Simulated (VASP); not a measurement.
# SnTePt (R3m) in VASP: notebook

SnTePt is run at these levels: PBE; tasks: single point, relaxation of cell and atoms.

Program: VASP 6.6.1. These are calculated values, not measurements. Logs are shortened: lines on timing, memory, paths and dates and some standing lists are left out, and cuts for length are marked.

**1. The cell of the first run**

Symmetry: R3m, No. 160, trigonal system. Conventional cell: a = 4.757 Å, b = 4.757 Å, c = 12.496 Å, α = 90.00°, β = 90.00°, γ = 120.00°. Sn (site symmetry 3m) has 3 Pt at 2.84 Å and 3 Te at 2.94 Å within 3.7 Å. Te (site symmetry 3m) has 4 Pt at 2.40 to 3.26 Å and 3 Sn at 2.94 Å within 3.3 Å. Within 3.3 Å of Pt (site symmetry 3m) lie 4 Te at 2.40 to 3.26 Å and 3 Sn at 2.84 Å.

The cell was built from a structure type or drawn by symmetry, and may not be a known phase.

**2. Single point, PBE**

INCAR

```
PREC     = Accurate       # precision mode
ENCUT    = 500            # plane-wave cutoff, eV
EDIFF    = 1E-6           # SCF threshold, eV
ISMEAR   = 0              # smearing method
SIGMA    = 0.1            # smearing width, eV
LREAL    = False          # projectors in reciprocal space
LASPH    = True           # aspherical terms in the spheres
NELM     = 120            # most SCF steps
ALGO     = Normal         # electronic algorithm
ISIF     = 2              # what is computed and relaxed
LWAVE    = False          # write WAVECAR
LCHARG   = False          # write CHGCAR
GGA      = PE             # functional
NBANDS   = 22             # bands
GGA_COMPAT= False
```

KPOINTS

```
Automatic mesh
0
Gamma
  6 6 6
```

POSCAR

```
SnTePt
1.0
    2.3785867600      1.3732777100      4.1652630300
   -2.3785867600      1.3732777100      4.1652630300
    0.0000000000     -2.7465554100      4.1652630300
Sn Te Pt
1 1 1
Direct
    0.5693535200      0.5693535200      0.5693535200
    0.1529596700      0.1529596700      0.1529596700
    0.9607102400      0.9607102400      0.9607102400
```

Potentials or basis: VASP PAW PBE potentials, release 64 (Sn_d, Te, Pt).

Started as:

```sh
cat potpaw_PBE.64/Sn_d/POTCAR potpaw_PBE.64/Te/POTCAR potpaw_PBE.64/Pt/POTCAR > POTCAR
mpirun -np 1 vasp_std > vasp.out
```

OUTCAR:

```text
PREC = Accurate
   ENCUT = 500
   EDIFF = 1E-6
   ISMEAR = 0
   LREAL = False
   LASPH = True
   NELM = 120
   ISIF = 2
   GGA = PE

 ion  position               nearest neighbor table
   1  0.569  0.569  0.569-   3 2.84   3 2.84   3 2.84   2 2.94   2 2.94   2 2.94
   2  0.153  0.153  0.153-   3 2.40   1 2.94   1 2.94   1 2.94   3 3.26   3 3.26   3 3.26
   3  0.961  0.961  0.961-   2 2.40   1 2.84   1 2.84   1 2.84   2 3.26   2 3.26   2 3.26

  LATTYP: Found a trigonal (rhomboedric) cell.
 ALAT       =     4.9892867980
 COS(alpha) =     0.5454401719

  Lattice vectors:

 A1 = (   2.3785867600,   1.3732777100,   4.1652630300)
 A2 = (  -2.3785867600,   1.3732777100,   4.1652630300)
 A3 = (   0.0000000000,  -2.7465554100,   4.1652630300)

Analysis of symmetry for initial positions (statically):
=====================================================================
 Subroutine PRICEL returns:
 Original cell was already a primitive cell.

 Routine SETGRP: Setting up the symmetry group for a
 trigonal (rhombohedral) supercell.

 Subroutine GETGRP returns: Found  6 space group operations
 (whereof  6 operations were pure point group operations)
 out of a pool of 12 trial point group operations.

The static configuration has the point symmetry C_3v.

Analysis of symmetry for dynamics (positions and initial velocities):
=====================================================================
 Subroutine PRICEL returns:
 Original cell was already a primitive cell.

 Routine SETGRP: Setting up the symmetry group for a
 trigonal (rhombohedral) supercell.

 Subroutine GETGRP returns: Found  6 space group operations
 (whereof  6 operations were pure point group operations)
 out of a pool of 12 trial point group operations.

The dynamic configuration has the point symmetry C_3v.

 Subroutine INISYM returns: Found  6 space group operations
 (whereof  6 operations are pure point group operations),
 and found     1 'primitive' translations

----------------------------------------------------------------------------------------

                                     Primitive cell

  volume of cell :      81.6340

  direct lattice vectors                    reciprocal lattice vectors
     2.378586760  1.373277710  4.165263030     0.210208855  0.121364139  0.080026959
    -2.378586760  1.373277710  4.165263030    -0.210208855  0.121364139  0.080026959
     0.000000000 -2.746555410  4.165263030     0.000000000 -0.242728278  0.080026959

  length of vectors
     4.989286798  4.989286798  4.989286796     0.255580381  0.255580381  0.255580381

  position of ions in fractional coordinates (direct lattice)
     0.569353520  0.569353520  0.569353520
     0.152959670  0.152959670  0.152959670
     0.960710240  0.960710240  0.960710240

  ion indices of the primitive-cell ions
   primitive index   ion index
                 1           1
                 2           2
                 3           3

----------------------------------------------------------------------------------------

 KPOINTS: Automatic mesh

Automatic generation of k-mesh.
 Grid dimensions read from file:
 generate k-points for:    6    6    6

 Generating k-lattice:

  Cartesian coordinates                     Fractional coordinates (reciprocal lattice)
     0.035034809  0.020227357  0.013337826     0.166666667  0.000000000 -0.000000000
    -0.035034809  0.020227357  0.013337826     0.000000000  0.166666667 -0.000000000
     0.000000000 -0.040454713  0.013337827     0.000000000  0.000000000  0.166666667

  Length of vectors
     0.042596730  0.042596730  0.042596730

  Shift w.r.t. Gamma in fractional coordinates (k-lattice)
     0.000000000  0.000000000  0.000000000

 Subroutine IBZKPT returns following result:
 ===========================================

 Found     32 irreducible k-points:

 Following reciprocal coordinates:
            Coordinates               Weight
  0.000000  0.000000  0.000000      1.000000
  0.166667 -0.000000 -0.000000      6.000000
  0.333333  0.000000 -0.000000      6.000000
  0.500000  0.000000  0.000000      3.000000
  0.166667  0.166667 -0.000000      6.000000
  0.333333  0.166667  0.000000     12.000000
[... 16 lines left out ...]
  0.500000  0.500000  0.166667      6.000000
 -0.333333  0.500000  0.166667     12.000000
 [... further k-points ...]
   k-points           NKPTS =     32   k-points in BZ     NKDIM =     32   number of bands    NBANDS=     22
   number of dos      NEDOS =    301   number of ions     NIONS =      3
   total plane-waves  NPLWV =  46656
   dimension x,y,z NGX =    36 NGY =   36 NGZ =   36
   dimension x,y,z NGXF=    72 NGYF=   72 NGZF=   72
   ions per type =               1   1   1
   NGX,Y,Z   is equivalent  to a cutoff of  12.00, 12.00, 12.00 a.u.
   NGXF,Y,Z  is equivalent  to a cutoff of  23.99, 23.99, 23.99 a.u.
 SYSTEM =  unknown system
   PREC   = accura    normal or accurate (medium, high low for compatibility)
   ISTART =      0    job   : 0-new  1-cont  2-samecut
   ICHARG =      2    charge: 1-file 2-atom 10-const
   ISPIN  =      1    spin polarized calculation?
   LNONCOLLINEAR =      F non collinear calculations
   LSORBIT =      F    spin-orbit coupling
   LASPH  =      T    aspherical Exc in radial PAW
   ENCUT  =  500.0 eV  36.75 Ry    6.06 a.u.   9.10  9.10  9.10*2*pi/ulx,y,z
   NELM   =    120;   NELMIN=  2; NELMDL= -5     # of ELM steps
   EDIFF  = 0.1E-05   stopping-criterion for ELM
   LREAL  =      F    real-space projection
   EDIFFG = 0.1E-04   stopping-criterion for IOM
   NSW    =      0    number of steps for IOM
   IBRION =     -1    ionic relax: 0-MD 1-quasi-New 2-CG
   NFREE  =      0    steps in history (QN), initial steepest desc. (CG)
   ISIF   =      2    stress and relaxation
   ISYM   =      2    0-nonsym 1-usesym 2-fastsym
   POTIM  = 0.5000    time-step for ionic-motion
   TEBEG  =    0.0;   TEEND  =   0.0 temperature during run
   PSTRESS=    0.0 pullay stress
   NELECT =      30.0000    total number of electrons
   NUPDOWN=      -1.0000    fix difference up-down
   EMIN   =  10.00;   EMAX   =-10.00  energy-range for DOS
   EFERMI =   0.00;   METHOD = LEGACY
   ISMEAR =     0;   SIGMA  =   0.10  broadening in eV -4-tet -1-fermi 0-gaus
   EFERMI_NEDOS =   21; number of points for ismear=-14 and -15
   IALGO  =     38    algorithm
   IMIX   =      4    mixing-type and parameters
     AMIX     =   0.40;   BMIX     =  1.00
     AMIX_MAG =   1.60;   BMIX_MAG =  1.00
  volume/ion in A,a.u.               =      27.21       183.63
  Fermi-wavevector in a.u.,A,eV,Ry     =   1.172623  2.215935 18.708604  1.375044
  Thomas-Fermi vector in A             =   2.309048
   LORBIT       =      0    0 simple, 1 ext, 2 COOP (PROOUT), +10 PAW based schemes
   GGA     = PE    functional components
   LHFCALC =     F    Hartree Fock is set to
   AEXX    =    0.0000 exact exchange contribution
   IVDW    =     0    specifies the selected vdW correction
   LEPSILON=     F    determine dielectric tensor
   LRPA    =     F    only Hartree local field effects (RPA)
 non-spin polarized calculation
 Gauss-broadening in eV      SIGMA  =   0.10
  energy-cutoff  :      500.00
  volume of cell :       81.63
 maximum number of plane-waves:      2092
   NGX = 19   NGY = 19   NGZ = 19

 number of electron      29.9999998 magnetization

 Free energy of the ion-electron system (eV)
  ---------------------------------------------------
  ext. energy  EPLUGINS =         0.00000000
  ---------------------------------------------------
  free energy    TOTEN  =       -12.72026179 eV

  energy without entropy =      -12.71893808  energy(sigma->0) =      -12.71959994

 E-fermi :   7.0005     XC(G=0):  -9.9153

 val. band max:        6.8634862833   @ k =   0.5000   0.1667  -0.0000
 cond. band min:       7.0706656794   @ k =   0.5000   0.5000   0.0000
 fundamental gap:      0.2071793961
 Fermi energy:         7.0005172885

 k-point     1 :       0.0000    0.0000    0.0000
  band No.  band energies     occupation
      1     -14.5875      2.00000
      2     -14.5679      2.00000
      3     -14.5679      2.00000
      4     -14.5251      2.00000
      5     -14.5251      2.00000
      6      -6.0452      2.00000
[... 14 lines left out ...]
     21      12.8689      0.00000
     22      12.8700      0.00000

 k-point     2 :       0.1667   -0.0000   -0.0000
  band No.  band energies     occupation
      1     -14.5862      2.00000
      2     -14.5696      2.00000
      3     -14.5681      2.00000
      4     -14.5257      2.00000
      5     -14.5240      2.00000
      6      -5.8801      2.00000
[... 14 lines left out ...]
     21      12.3770      0.00000
     22      13.1027      0.00000

 k-point     3 :       0.3333    0.0000   -0.0000
  band No.  band energies     occupation
      1     -14.5840      2.00000
      2     -14.5728      2.00000
      3     -14.5684      2.00000
      4     -14.5268      2.00000
      5     -14.5219      2.00000
      6      -5.4850      2.00000
[... 14 lines left out ...]
     21      13.0150      0.00000
     22      14.8881      0.00000

 k-point     4 :       0.5000    0.0000    0.0000
  band No.  band energies     occupation
      1     -14.5833      2.00000
      2     -14.5740      2.00000
      3     -14.5686      2.00000
      4     -14.5274      2.00000
      5     -14.5209      2.00000
      6      -5.2361      2.00000
[... 14 lines left out ...]
     21      14.2538      0.00000
     22      14.5166      0.00000

 k-point     5 :       0.1667    0.1667   -0.0000
  band No.  band energies     occupation
      1     -14.5862      2.00000
      2     -14.5701      2.00000
      3     -14.5676      2.00000
      4     -14.5258      2.00000
      5     -14.5239      2.00000
      6      -5.8404      2.00000
[... 417 lines left out ...]
 k-point    22 :      -0.1667    0.3333    0.1667
  band No.  band energies     occupation
      1     -14.5823      2.00000
      2     -14.5753      2.00000
      3     -14.5687      2.00000
      4     -14.5269      2.00000
      5     -14.5213      2.00000
      6      -5.2213      2.00000
[... 14 lines left out ...]
     21      14.0391      0.00000
     22      14.5375      0.00000

 k-point    23 :       0.5000    0.5000    0.1667
  band No.  band energies     occupation
      1     -14.5837      2.00000
      2     -14.5750      2.00000
      3     -14.5670      2.00000
      4     -14.5267      2.00000
      5     -14.5213      2.00000
      6      -5.1948      2.00000
[... 14 lines left out ...]
     21      14.4883      0.00000
     22      15.4715      0.00000

 k-point    24 :      -0.3333    0.5000    0.1667
  band No.  band energies     occupation
      1     -14.5822      2.00000
      2     -14.5761      2.00000
      3     -14.5682      2.00000
      4     -14.5268      2.00000
      5     -14.5210      2.00000
      6      -5.0585      2.00000
[... 14 lines left out ...]
     21      14.6515      0.00000
     22      15.2288      0.00000

 [... further k-points ...]

------------------------ aborting loop because EDIFF is reached ----------------------------------------

  FORCE on cell =-STRESS in cart. coord.  units (eV):
  Direction    XX          YY          ZZ          XY          YZ          ZX
  --------------------------------------------------------------------------------------
  -------------------------------------------------------------------------------------
  Total        2.3080275      2.3080275      5.5706006      0.0000000      0.0000000      0.0000000
  in kB       45.2981548     45.2981549    109.3305550      0.0000000      0.0000001      0.0000000
  external PRESSURE =      66.6422883 kB  Pullay stress =       0.0000000 kB

 VOLUME and BASIS-vectors are now :
 -----------------------------------------------------------------------------
  energy-cutoff  :      500.00
  volume of cell :       81.63
      direct lattice vectors                 reciprocal lattice vectors
     2.378586760  1.373277710  4.165263030     0.210208855  0.121364139  0.080026959
    -2.378586760  1.373277710  4.165263030    -0.210208855  0.121364139  0.080026959
     0.000000000 -2.746555410  4.165263030     0.000000000 -0.242728278  0.080026959

 POSITION                                       TOTAL-FORCE (eV/Angst)
 -----------------------------------------------------------------------------------
      0.00000      0.00000      7.11452         0.000000      0.000000      1.538000
      0.00000      0.00000      1.91135         0.000000      0.000000      0.468991
      0.00000      0.00000     12.00483         0.000000     -0.000000     -2.006991
 -----------------------------------------------------------------------------------
    total drift:                               -0.000000      0.000000      0.000048

  FREE ENERGIE OF THE ION-ELECTRON SYSTEM (eV)
  ---------------------------------------------------
  free  energy   TOTEN  =       -12.7202617929 eV

  energy  without entropy=      -12.7189380846  energy(sigma->0) =      -12.71959994
```

Wall time 28 s (1 thread of Intel Xeon 6975P-C (Granite Rapids), shared host); peak memory 0.24 GiB.

What came out:

```
Free energy            : -12.7203 eV
Pressure               : 6.7 GPa
Largest force          : 2.007 eV/Å
Band gap on the k mesh : 0.21 eV (least direct gap 0.42 eV)
```

Forces on the atoms (eV/Å):
```
Sn   0.000  0.000  1.538
Te   0.000  0.000  0.469
Pt   0.000  0.000 -2.007
```

Levels at points of the mesh, in eV from the valence-band top:
```
           k point  band 11  band 12  band 13  band 14  band 15  band 16  band 17  band 18  band 19  band 20
(0.00, 0.00, 0.00)    -3.24    -3.24    -1.01    -0.62    -0.62     1.06     2.36     2.36     3.73     5.66
(0.50, 0.00, 0.00)    -2.76    -2.58    -1.86    -1.30    -0.90     1.39     1.87     1.93     5.55     6.41
(0.50, 0.50, 0.00)    -2.84    -2.82    -2.48    -2.05    -0.67     0.21     4.25     4.29     5.92     7.27
(0.50, 0.50, 0.50)    -2.73    -2.73    -2.36    -1.64    -1.64     1.64     1.64     2.51     3.48     7.97
```

Caveat: the cell stands under pressure; spin-orbit coupling is left out, which moves the levels of the heavy elements; forces of over 1 eV/Å act on the atoms, so gaps and moduli don't describe the material at rest. A k mesh can miss the band edges.

**3. Relaxation of cell and atoms, PBE**

INCAR

```
ALGO = Normal ; EDIFF = 1E-7
EDIFFG = -0.04 ; ENCUT = 500
GGA = PE ; GGA_COMPAT = F
IBRION = 2 ; ISIF = 3
ISMEAR = 0 ; LASPH = T
LCHARG = F ; LREAL = F
LWAVE = F ; NELM = 120
NELMIN = 4 ; NSW = 90
PREC = Accurate ; SIGMA = 0.1
```

KPOINTS

```
k-points
0
Gamma
  6 6 6
```

POSCAR is that of step 2.

Potentials or basis: VASP PAW PBE potentials, release 64 (Sn_d, Te, Pt).

Started as:

```sh
cat potpaw_PBE.64/Sn_d/POTCAR potpaw_PBE.64/Te/POTCAR potpaw_PBE.64/Pt/POTCAR > POTCAR
mpirun -np 1 vasp_std > vasp.out
```

Wall time 11 min (1 thread of Intel Xeon 6975P-C (Granite Rapids), shared host); peak memory 0.25 GiB.

The run converged. Its results:

```yaml
Free_energy: -13.9293 eV
Relaxed_volume: 24.95 Å³/atom
Relaxed_cell: a = 4.781 Å, b = 4.781 Å, c = 4.781 Å, α = 58.62°, β = 58.62°, γ = 58.62°
Space_group_after_relaxing_to_0.1_Å: R3m (No. 160)
Energy_gained_by_relaxing: 403.0 meV/atom
Ionic_steps: 40
Pressure_after_relaxing: -0.1 GPa
Largest_force_after_relaxing: 0.035 eV/Å
Band_gap_on_the_k_mesh: zero (bands 15 and 16 overlap by 0.54 eV)
```

Forces in eV/Å, atoms in the order of the input:
```
Sn   0.000  0.000  0.035
Te   0.000  0.000 -0.023
Pt   0.000  0.000 -0.012
```

Step by step:
| step | energy change (eV) | largest force (eV/Å) | pressure (GPa) | volume (Å³) |
| --- | --- | --- | --- | --- |
| 1 | 0.0000 | 2.0070 | 6.66 | 81.63 |
| 2 | -0.1292 | 1.5889 | -4.50 | 95.67 |
| 3 | -0.2457 | 1.2983 | -0.91 | 89.16 |
| 4 | -0.3801 | 1.0705 | -1.47 | 89.67 |
| 5 | -0.5726 | 0.4786 | -2.63 | 91.00 |
| 6 | -0.6835 | 0.4717 | -0.25 | 86.44 |
| 7 | -0.6997 | 0.4826 | 1.28 | 84.24 |
| 8 | -0.7205 | 0.2620 | 0.18 | 84.94 |
| 9 | -0.7212 | 0.2542 | -0.04 | 85.11 |
| 10 | -0.7322 | 0.1972 | -0.45 | 85.32 |
| 11 | -0.7478 | 0.2513 | -1.61 | 85.97 |
| 12 | -0.7540 | 0.2969 | -1.46 | 85.56 |
| 13 | -0.7706 | 0.4403 | -0.98 | 84.33 |
| 14 | -0.7961 | 0.7590 | 0.08 | 81.91 |
| 15 | -0.8146 | 1.4950 | 2.79 | 77.16 |
| 16 | -0.8184 | 1.5139 | 2.84 | 76.99 |
| 17 | -0.8301 | 1.5746 | 3.00 | 76.47 |
| 18 | -0.8559 | 1.6784 | 3.39 | 75.45 |
| 19 | -0.9030 | 1.7575 | 4.58 | 73.42 |
| 20 | -0.8171 | 2.0448 | 9.87 | 69.42 |
| 21 | -0.9068 | 1.8236 | 5.32 | 72.65 |
| 22 | -0.9082 | 1.8927 | 6.46 | 71.55 |
| 23 | -0.9442 | 1.7401 | 6.26 | 71.35 |
| 24 | -0.9524 | 1.6429 | 6.33 | 71.19 |
| 25 | -0.9998 | 1.4743 | 4.81 | 72.07 |
| 26 | -1.0858 | 1.0623 | 0.87 | 74.73 |
| 27 | -1.0560 | 0.5456 | -4.77 | 80.25 |
| 28 | -1.1030 | 0.8133 | -1.68 | 76.88 |
| 29 | -1.1032 | 0.8375 | -1.42 | 76.64 |
| 30 | -1.1160 | 0.7898 | -1.28 | 76.41 |
| 31 | -1.1491 | 0.6439 | -0.79 | 75.72 |
| 32 | -1.1901 | 0.3434 | 0.49 | 74.37 |
| 33 | -1.1579 | 0.3505 | 4.33 | 71.71 |
| 34 | -1.1969 | 0.1729 | 1.43 | 73.59 |
| 35 | -1.2063 | 0.1161 | 0.10 | 74.70 |
| 36 | -1.2068 | 0.1022 | -0.30 | 75.05 |
| 37 | -1.2079 | 0.0803 | -0.18 | 74.95 |
| 38 | -1.2088 | 0.0552 | 0.07 | 74.74 |
| 39 | -1.2089 | 0.0550 | 0.11 | 74.71 |
| 40 | -1.2091 | 0.0352 | -0.06 | 74.85 |

Final structure:
```
CELL_PARAMETERS angstrom
2.34062 1.35136 3.94429
-2.34062 1.35136 3.94429
0.00000 -2.70271 3.94429
ATOMIC_POSITIONS crystal
Sn 0.64485 0.64485 0.64485
Te 0.14474 0.14474 0.14474
Pt 0.89344 0.89344 0.89344
```

Levels at points of the mesh, in eV from the Fermi level:
| k point | band 11 | band 12 | band 13 | band 14 | band 15 | band 16 | band 17 | band 18 | band 19 |
| --- | --- | --- | --- | --- | --- | --- | --- | --- | --- |
| (0.00, 0.00, 0.00) | -3.17 | -3.17 | 0.04 | 0.10 | 0.10 | 2.14 | 2.26 | 2.26 | 3.08 |
| (0.50, 0.00, 0.00) | -3.12 | -3.11 | -1.93 | -1.89 | -1.31 | -0.41 | 1.58 | 1.64 | 5.36 |
| (0.50, 0.50, 0.00) | -3.34 | -3.34 | -3.19 | -3.00 | -1.48 | 1.52 | 4.09 | 4.39 | 4.41 |
| (0.50, 0.50, 0.50) | -3.11 | -3.11 | -1.75 | -1.75 | -1.19 | -0.44 | 1.77 | 1.77 | 5.28 |

Caveat: spin-orbit coupling is left out, which moves the levels of the heavy elements.
